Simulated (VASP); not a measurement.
# KScSe2 (CuAu-ordered zincblende type (invented)) (P-4m2) in VASP: single point with PBE

Aim: the single point of KScSe2 (CuAu-ordered zincblende type (invented)) with PBE.

Everything below comes from runs of VASP 6.6.1. Logs are shortened: lines on timing, memory, paths and dates and some standing lists are left out, and cuts for length are marked.

### 1 The cell of the first run

Symmetry: P-4m2, No. 115, tetragonal system. The conventional cell has a = 4.313 Å, b = 4.313 Å, c = 7.647 Å, α = 90.00°, β = 90.00°, γ = 90.00°. K (site symmetry -4m2) has 4 Se at 3.21 Å and 4 K at 4.31 Å within 4.4 Å. Sc (site symmetry -4m2) has 4 Se at 2.59 Å within 3.4 Å. Se (site symmetry 2mm) has 2 Sc at 2.59 Å and 2 K at 3.21 Å within 3.4 Å.

### 2 Single point, PBE

File INCAR:

```
SYSTEM = KScSe2
ALGO     = Normal         ! electronic algorithm
EDIFF    = 1E-6           ! SCF threshold, eV
ENCUT    = 520            ! plane-wave cutoff, eV
GGA      = PE             ! functional
ISIF     = 2              ! what is computed and relaxed
ISMEAR   = 0              ! smearing method
LASPH    = .TRUE.         ! aspherical terms in the spheres
LCHARG   = .FALSE.        ! write CHGCAR
LREAL    = .FALSE.        ! projectors in reciprocal space
LWAVE    = .FALSE.        ! write WAVECAR
NBANDS   = 24             ! bands
NELM     = 60             ! most SCF steps
PREC     = Accurate       ! precision mode
SIGMA    = 0.01           ! smearing width, eV
```

File KPOINTS:

```
k-points
0
G
  6 6 4
  0 0 0
```

File POSCAR:

```
KScSe2
1.0
    4.3127505820      0.0000000000      0.0000000000
    0.0000000000      4.3127505820      0.0000000000
    0.0000000000      0.0000000000      7.6466442660
K Sc Se
1 1 2
Direct
    0.0000000000      0.0000000000      0.0000000000
    0.5000000000      0.5000000000      0.5000000000
    0.0000000000      0.5000000000      0.3117783122
    0.5000000000      0.0000000000      0.6882216878
```

Potentials or basis: VASP PAW PBE potentials, release 64 (K_sv, Sc_sv, Se).

On the command line:

```
$ cat potpaw_PBE.64/K_sv/POTCAR potpaw_PBE.64/Sc_sv/POTCAR potpaw_PBE.64/Se/POTCAR > POTCAR
$ mpirun -np 1 vasp_std > vasp.out
```

OUTCAR:

```text
SYSTEM = KScSe2
   EDIFF = 1E-6
   ENCUT = 520
   GGA = PE
   ISIF = 2
   ISMEAR = 0
   LASPH = .TRUE.
   LREAL = .FALSE.
   NELM = 60
   PREC = Accurate

 ion  position               nearest neighbor table
   1  0.000  0.000  0.000-   3 3.21   4 3.21   3 3.21   4 3.21
   2  0.500  0.500  0.500-   3 2.59   4 2.59   4 2.59   3 2.59
   3  0.000  0.500  0.312-   2 2.59   2 2.59   1 3.21   1 3.21
   4  0.500  0.000  0.688-   2 2.59   2 2.59   1 3.21   1 3.21

  LATTYP: Found a simple tetragonal cell.
 ALAT       =     4.3127505820
 C/A-ratio  =     1.7730318785

  Lattice vectors:

 A1 = (   4.3127505820,   0.0000000000,   0.0000000000)
 A2 = (   0.0000000000,   4.3127505820,   0.0000000000)
 A3 = (   0.0000000000,   0.0000000000,   7.6466442660)

Analysis of symmetry for initial positions (statically):
=====================================================================
 Subroutine PRICEL returns:
 Original cell was already a primitive cell.

 Routine SETGRP: Setting up the symmetry group for a
 simple tetragonal supercell.

 Subroutine GETGRP returns: Found  8 space group operations
 (whereof  8 operations were pure point group operations)
 out of a pool of 16 trial point group operations.

The static configuration has the point symmetry D_2d.

Analysis of symmetry for dynamics (positions and initial velocities):
=====================================================================
 Subroutine PRICEL returns:
 Original cell was already a primitive cell.

 Routine SETGRP: Setting up the symmetry group for a
 simple tetragonal supercell.

 Subroutine GETGRP returns: Found  8 space group operations
 (whereof  8 operations were pure point group operations)
 out of a pool of 16 trial point group operations.

The dynamic configuration has the point symmetry D_2d.

 Subroutine INISYM returns: Found  8 space group operations
 (whereof  8 operations are pure point group operations),
 and found     1 'primitive' translations

----------------------------------------------------------------------------------------

                                     Primitive cell

  volume of cell :     142.2262

  direct lattice vectors                    reciprocal lattice vectors
     4.312750582  0.000000000  0.000000000     0.231870585  0.000000000  0.000000000
     0.000000000  4.312750582  0.000000000     0.000000000  0.231870585  0.000000000
     0.000000000  0.000000000  7.646644266     0.000000000  0.000000000  0.130776320

  length of vectors
     4.312750582  4.312750582  7.646644266     0.231870585  0.231870585  0.130776320

  position of ions in fractional coordinates (direct lattice)
     0.000000000  0.000000000  0.000000000
     0.500000000  0.500000000  0.500000000
     0.000000000  0.500000000  0.311778312
     0.500000000  0.000000000  0.688221688

  ion indices of the primitive-cell ions
   primitive index   ion index
                 1           1
                 2           2
                 3           3
                 4           4

----------------------------------------------------------------------------------------

 KPOINTS: k-points

Automatic generation of k-mesh.
 Grid dimensions read from file:
 generate k-points for:    6    6    4

 Generating k-lattice:

  Cartesian coordinates                     Fractional coordinates (reciprocal lattice)
     0.038645097  0.000000000  0.000000000     0.166666667  0.000000000  0.000000000
     0.000000000  0.038645097  0.000000000     0.000000000  0.166666667  0.000000000
     0.000000000  0.000000000  0.032694080     0.000000000  0.000000000  0.250000000

  Length of vectors
     0.038645097  0.038645097  0.032694080

  Shift w.r.t. Gamma in fractional coordinates (k-lattice)
     0.000000000  0.000000000  0.000000000

 Subroutine IBZKPT returns following result:
 ===========================================

 Found     30 irreducible k-points:

 Following reciprocal coordinates:
            Coordinates               Weight
  0.000000  0.000000  0.000000      1.000000
  0.166667  0.000000  0.000000      4.000000
  0.333333  0.000000  0.000000      4.000000
  0.500000  0.000000  0.000000      2.000000
  0.166667  0.166667  0.000000      4.000000
  0.333333  0.166667  0.000000      8.000000
[... 16 lines left out ...]
  0.333333  0.000000  0.500000      4.000000
  0.500000  0.000000  0.500000      2.000000
 [... further k-points ...]
   k-points           NKPTS =     30   k-points in BZ     NKDIM =     30   number of bands    NBANDS=     24
   number of dos      NEDOS =    301   number of ions     NIONS =      4
   total plane-waves  NPLWV =  61440
   dimension x,y,z NGX =    32 NGY =   32 NGZ =   60
   dimension x,y,z NGXF=    64 NGYF=   64 NGZF=  120
   ions per type =               1   1   2
   NGX,Y,Z   is equivalent  to a cutoff of  12.34, 12.34, 13.04 a.u.
   NGXF,Y,Z  is equivalent  to a cutoff of  24.67, 24.67, 26.09 a.u.
 SYSTEM =  KScSe2
   PREC   = accura    normal or accurate (medium, high low for compatibility)
   ISTART =      0    job   : 0-new  1-cont  2-samecut
   ICHARG =      2    charge: 1-file 2-atom 10-const
   ISPIN  =      1    spin polarized calculation?
   LNONCOLLINEAR =      F non collinear calculations
   LSORBIT =      F    spin-orbit coupling
   LASPH  =      T    aspherical Exc in radial PAW
   ENCUT  =  520.0 eV  38.22 Ry    6.18 a.u.   8.02  8.02 14.22*2*pi/ulx,y,z
   NELM   =     60;   NELMIN=  2; NELMDL= -5     # of ELM steps
   EDIFF  = 0.1E-05   stopping-criterion for ELM
   LREAL  =      F    real-space projection
   EDIFFG = 0.1E-04   stopping-criterion for IOM
   NSW    =      0    number of steps for IOM
   IBRION =     -1    ionic relax: 0-MD 1-quasi-New 2-CG
   NFREE  =      0    steps in history (QN), initial steepest desc. (CG)
   ISIF   =      2    stress and relaxation
   ISYM   =      2    0-nonsym 1-usesym 2-fastsym
   POTIM  = 0.5000    time-step for ionic-motion
   TEBEG  =    0.0;   TEEND  =   0.0 temperature during run
   PSTRESS=    0.0 pullay stress
   NELECT =      32.0000    total number of electrons
   NUPDOWN=      -1.0000    fix difference up-down
   EMIN   =  10.00;   EMAX   =-10.00  energy-range for DOS
   EFERMI =   0.00;   METHOD = LEGACY
   ISMEAR =     0;   SIGMA  =   0.01  broadening in eV -4-tet -1-fermi 0-gaus
   EFERMI_NEDOS =   21; number of points for ismear=-14 and -15
   IALGO  =     38    algorithm
   IMIX   =      4    mixing-type and parameters
     AMIX     =   0.40;   BMIX     =  1.00
     AMIX_MAG =   1.60;   BMIX_MAG =  1.00
  volume/ion in A,a.u.               =      35.56       239.95
  Fermi-wavevector in a.u.,A,eV,Ry     =   0.995707  1.881614 13.489262  0.991433
  Thomas-Fermi vector in A             =   2.127746
   LORBIT       =      0    0 simple, 1 ext, 2 COOP (PROOUT), +10 PAW based schemes
   GGA     = PE    functional components
   LHFCALC =     F    Hartree Fock is set to
   AEXX    =    0.0000 exact exchange contribution
   IVDW    =     0    specifies the selected vdW correction
   LEPSILON=     F    determine dielectric tensor
   LRPA    =     F    only Hartree local field effects (RPA)
 non-spin polarized calculation
 Gauss-broadening in eV      SIGMA  =   0.01
  energy-cutoff  :      520.00
  volume of cell :      142.23
 maximum number of plane-waves:      3876
   NGX = 17   NGY = 17   NGZ = 29

 number of electron      32.0000005 magnetization

 Free energy of the ion-electron system (eV)
  ---------------------------------------------------
  ext. energy  EPLUGINS =         0.00000000
  ---------------------------------------------------
  free energy    TOTEN  =       -19.93584474 eV

  energy without entropy =      -19.93584474  energy(sigma->0) =      -19.93584474

 E-fermi :   0.0345     XC(G=0):  -7.4618

 val. band max:       -0.0894143835   @ k =   0.0000   0.0000   0.0000
 cond. band min:       2.1908062762   @ k =   0.5000   0.5000   0.5000
 fundamental gap:      2.2802206597
 Fermi energy:         0.0345099483

 k-point     1 :       0.0000    0.0000    0.0000
  band No.  band energies     occupation
      1     -49.0145      2.00000
      2     -29.4629      2.00000
      3     -27.7039      2.00000
      4     -27.5988      2.00000
      5     -27.5988      2.00000
      6     -12.9946      2.00000
[... 16 lines left out ...]
     23       5.2559      0.00000
     24       5.6530      0.00000

 k-point     2 :       0.1667    0.0000    0.0000
  band No.  band energies     occupation
      1     -49.0143      2.00000
      2     -29.4618      2.00000
      3     -27.7032      2.00000
      4     -27.6037      2.00000
      5     -27.5986      2.00000
      6     -13.0189      2.00000
[... 16 lines left out ...]
     23       5.6677      0.00000
     24       6.0159      0.00000

 k-point     3 :       0.3333    0.0000    0.0000
  band No.  band energies     occupation
      1     -49.0140      2.00000
      2     -29.4595      2.00000
      3     -27.7017      2.00000
      4     -27.6135      2.00000
      5     -27.5982      2.00000
      6     -13.0760      2.00000
[... 16 lines left out ...]
     23       6.0654      0.00000
     24       6.3114      0.00000

 k-point     4 :       0.5000    0.0000    0.0000
  band No.  band energies     occupation
      1     -49.0139      2.00000
      2     -29.4584      2.00000
      3     -27.7009      2.00000
      4     -27.6184      2.00000
      5     -27.5979      2.00000
      6     -13.1040      2.00000
[... 16 lines left out ...]
     23       5.6323      0.00000
     24       6.1544      0.00000

 k-point     5 :       0.1667    0.1667    0.0000
  band No.  band energies     occupation
      1     -49.0142      2.00000
      2     -29.4607      2.00000
      3     -27.7025      2.00000
      4     -27.6035      2.00000
      5     -27.6034      2.00000
      6     -13.0187      2.00000
[... 451 lines left out ...]
 k-point    22 :       0.1667    0.0000    0.5000
  band No.  band energies     occupation
      1     -49.0143      2.00000
      2     -29.4618      2.00000
      3     -27.7032      2.00000
      4     -27.6037      2.00000
      5     -27.5986      2.00000
      6     -13.0224      2.00000
[... 16 lines left out ...]
     23       4.8732      0.00000
     24       6.2361      0.00000

 k-point    23 :       0.3333    0.0000    0.5000
  band No.  band energies     occupation
      1     -49.0140      2.00000
      2     -29.4595      2.00000
      3     -27.7017      2.00000
      4     -27.6135      2.00000
      5     -27.5982      2.00000
      6     -13.0757      2.00000
[... 16 lines left out ...]
     23       5.6403      0.00000
     24       5.8520      0.00000

 k-point    24 :       0.5000    0.0000    0.5000
  band No.  band energies     occupation
      1     -49.0139      2.00000
      2     -29.4584      2.00000
      3     -27.7009      2.00000
      4     -27.6184      2.00000
      5     -27.5979      2.00000
      6     -13.1031      2.00000
[... 16 lines left out ...]
     23       5.0597      0.00000
     24       6.3752      0.00000

 [... further k-points ...]

------------------------ aborting loop because EDIFF is reached ----------------------------------------

  FORCE on cell =-STRESS in cart. coord.  units (eV):
  Direction    XX          YY          ZZ          XY          YZ          ZX
  --------------------------------------------------------------------------------------
  -------------------------------------------------------------------------------------
  Total        0.0535721      0.0535721      0.0517187      0.0000000      0.0000000      0.0000000
  in kB        0.6034895      0.6034895      0.5826112      0.0000000      0.0000000      0.0000000
  external PRESSURE =       0.5965301 kB  Pullay stress =       0.0000000 kB

 VOLUME and BASIS-vectors are now :
 -----------------------------------------------------------------------------
  energy-cutoff  :      520.00
  volume of cell :      142.23
      direct lattice vectors                 reciprocal lattice vectors
     4.312750582  0.000000000  0.000000000     0.231870585  0.000000000  0.000000000
     0.000000000  4.312750582  0.000000000     0.000000000  0.231870585  0.000000000
     0.000000000  0.000000000  7.646644266     0.000000000  0.000000000  0.130776320

 POSITION                                       TOTAL-FORCE (eV/Angst)
 -----------------------------------------------------------------------------------
      0.00000      0.00000      0.00000         0.000000      0.000000     -0.000000
      2.15638      2.15638      3.82332         0.000000     -0.000000     -0.000000
      0.00000      2.15638      2.38406         0.000000      0.000000     -0.015510
      2.15638      0.00000      5.26259         0.000000      0.000000      0.015510
 -----------------------------------------------------------------------------------
    total drift:                                0.000000      0.000000     -0.000000

  FREE ENERGIE OF THE ION-ELECTRON SYSTEM (eV)
  ---------------------------------------------------
  free  energy   TOTEN  =       -19.9358447364 eV

  energy  without entropy=      -19.9358447364  energy(sigma->0) =      -19.93584474
```

Wall time 84 s (1 thread of Intel Xeon Platinum 8259CL at 2.50GHz (Skylake/Cascade Lake), shared host); peak memory 0.3 GiB.

What came out:

```
Free energy            : -19.9358 eV
Pressure               : 0.1 GPa
Largest force          : 0.016 eV/Å
Band gap on the k mesh : 2.28 eV (least direct gap 2.51 eV)
```

Forces on the atoms (eV/Å):
```
K    0.000  0.000  0.000
Sc   0.000  0.000  0.000
Se   0.000  0.000 -0.016
Se   0.000  0.000  0.016
```

A k mesh can miss the band edges.
